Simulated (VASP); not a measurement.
Energy against volume of HgSe (zinc blende). Level of theory: SCAN meta-GGA, VASP's PBE PAW potentials (set 64) (plane waves; VASP). Numerical set-up: 520 eV cut-off, 10×10×10 Γ-centred mesh, first-order Methfessel-Paxton smearing of 0.10 eV, potentials Hg Se.

| V (Å³/atom) | E (eV/atom) |
|---|---|
| 27.350 | -44.27063 |
| 28.223 | -44.28541 |
| 29.096 | -44.29016 |
| 29.969 | -44.28660 |

Question: Fit these four points and predict the energy of the run at 30.842 Å³/atom.

Answer: A cubic in V^(−2/3), the third-order Birch-Murnaghan form, passes through the four points with V0 = 29.13 Å³/atom and B0 = 50 GPa, and gives -44.2762 eV/atom there. The run gave -44.2759 eV/atom, +0.2 meV/atom from the fit; all five points give B0 = 51 GPa.

The compound is HgSe in the zinc blende structure. It was relaxed first.
